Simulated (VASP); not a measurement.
Method: LDA (Ceperley-Alder, Perdew-Zunger), VASP's LDA PAW potentials (set 64) (plane waves; VASP).

VASP ran on this input.

**KPOINTS**
```
K-points
0
Gamma
6 6 6
0 0 0
```

### INCAR
```
SYSTEM = LaIn
PREC = Accurate; ENCUT = 300; LREAL = .False.
LASPH = .True.
EDIFF = 1E-6; NELM = 100; ALGO = Normal
LMAXMIX = 6
ISMEAR = -1; SIGMA = 0.1
ISIF = 2
LWAVE = .False.; LCHARG = .False.
```

POSCAR:
```
LaIn
1.0
  3.9540800000   0.0000000000   0.0000000000
  0.0000000000   3.9540800000   0.0000000000
  0.0000000000   0.0000000000   3.9540800000
La In
1 1
direct
  0.5028000000   0.4972370000   0.5045960000
 -0.0028000000   0.0027630000  -0.0045960000
```

POTCAR, in this order: La In_d (LDA.64 set). Program: vasp_std.

Output

### OUTCAR
```
 ion  position               nearest neighbor table
   1  0.503  0.497  0.505-   2 3.38   2 3.40   2 3.40   2 3.42   2 3.43   2 3.45   2 3.45   2 3.47
  LATTYP: Found a simple cubic cell.
 ALAT       =     3.9540800000
 Subroutine PRICEL returns:
 Original cell was already a primitive cell.
 Subroutine GETGRP returns: Found  1 space group operations
The static configuration has the point symmetry C_1 .
The dynamic configuration has the point symmetry C_1 .
 Subroutine INISYM returns: Found  1 space group operations
 Subroutine IBZKPT returns following result:
 Found    112 irreducible k-points:

 Following reciprocal coordinates:
            Coordinates               Weight
  0.000000  0.000000  0.000000      1.000000
  0.166667  0.000000  0.000000      2.000000
  0.000000  0.166667  0.000000      2.000000
  0.000000  0.000000  0.166667      2.000000
  0.333333  0.000000  0.000000      2.000000
  0.000000  0.333333  0.000000      2.000000
  0.000000  0.000000  0.333333      2.000000
  0.500000  0.000000  0.000000      1.000000
  0.000000  0.500000  0.000000      1.000000
  0.000000  0.000000  0.500000      1.000000
  0.166667  0.166667  0.000000      2.000000
  0.000000  0.166667  0.166667      2.000000
  0.166667  0.000000  0.166667      2.000000
 -0.166667  0.166667  0.000000      2.000000
 -0.166667  0.000000  0.166667      2.000000
  0.000000 -0.166667  0.166667      2.000000
  0.333333  0.166667  0.000000      2.000000
  0.000000  0.333333  0.166667      2.000000
  0.166667  0.000000  0.333333      2.000000
 -0.166667  0.333333  0.000000      2.000000
 -0.333333  0.000000  0.166667      2.000000
  0.000000  0.166667  0.333333      2.000000
  0.000000 -0.333333  0.166667      2.000000
 -0.166667  0.000000  0.333333      2.000000
  0.333333  0.000000  0.166667      2.000000
...
```

### OSZICAR
```
       N       E                     dE             d eps       ncg     rms          rms(c)
DAV:   1     0.192141795906E+03    0.19214E+03   -0.73404E+03  3600   0.141E+03
DAV:   2     0.155945738128E+02   -0.17655E+03   -0.17527E+03  4384   0.336E+02
DAV:   3    -0.817935545928E+01   -0.23774E+02   -0.23238E+02  5800   0.148E+02
DAV:   4    -0.978099049747E+01   -0.16016E+01   -0.15436E+01  6824   0.286E+01
DAV:   5    -0.991264805513E+01   -0.13166E+00   -0.13135E+00  5160   0.641E+00    0.386E+00
DAV:   6    -0.983981387407E+01    0.72834E-01   -0.49557E-01  7008   0.883E+00    0.167E+00
DAV:   7    -0.982105736559E+01    0.18757E-01   -0.33296E-02  4920   0.233E+00    0.630E-01
DAV:   8    -0.981688058749E+01    0.41768E-02   -0.69349E-03  6592   0.908E-01    0.135E-01
DAV:   9    -0.981690890535E+01   -0.28318E-04   -0.52172E-04  5560   0.185E-01    0.551E-02
DAV:  10    -0.981690407193E+01    0.48334E-05   -0.67037E-05  6536   0.783E-02    0.150E-02
DAV:  11    -0.981690535842E+01   -0.12865E-05   -0.49007E-06  4968   0.186E-02    0.604E-03
DAV:  12    -0.981690556903E+01   -0.21061E-06   -0.67392E-07  4160   0.126E-02
   1 F= -.98169056E+01 E0= -.97901591E+01  d E =-.534929E-01
```

OUTCAR:
```
------------------------ aborting loop because EDIFF is reached ----------------------------------------
  FORCE on cell =-STRESS in cart. coord.  units (eV):
  Direction    XX          YY          ZZ          XY          YZ          ZX
  --------------------------------------------------------------------------------------
  Total       -1.5400641     -1.5399797     -1.5409057     -0.0031828     -0.0052639      0.0053284
  in kB      -39.9128750    -39.9106879    -39.9346876     -0.0824854     -0.1364205      0.1380924
  external PRESSURE =     -39.9194168 kB  Pullay stress =       0.0000000 kB
  volume of cell :       61.82
      direct lattice vectors                 reciprocal lattice vectors
     3.954080000  0.000000000  0.000000000     0.252903330  0.000000000  0.000000000
     0.000000000  3.954080000  0.000000000     0.000000000  0.252903330  0.000000000
     0.000000000  0.000000000  3.954080000     0.000000000  0.000000000  0.252903330
 POSITION                                       TOTAL-FORCE (eV/Angst)
 -----------------------------------------------------------------------------------
      1.98811      1.96611      1.99521        -0.040494      0.039954     -0.066268
      3.94301      0.01093      3.93591         0.040494     -0.039954      0.066268
 -----------------------------------------------------------------------------------
    total drift:                                0.000396     -0.000371      0.000415
  FREE ENERGIE OF THE ION-ELECTRON SYSTEM (eV)
  ---------------------------------------------------
  free  energy   TOTEN  =        -9.8169055690 eV

  energy  without entropy=       -9.7634126555  energy(sigma->0) =       -9.79015911
```
(Selected blocks of OUTCAR.)

At this cut-off the stress carries a Pulay error, which pulls relaxed volumes low.

The structure comes from a computed database's LaIn entry, with the atoms displaced slightly off their ideal CsCl-type sites on purpose, hence the lost symmetry and the nonzero forces; how it stands against other phases isn't given here. The cell was not relaxed at this level. The run is one of a series of settings (GGA removed, POTCAR La In_d (LDA.64 set) against the base run), some of them coarse on purpose.
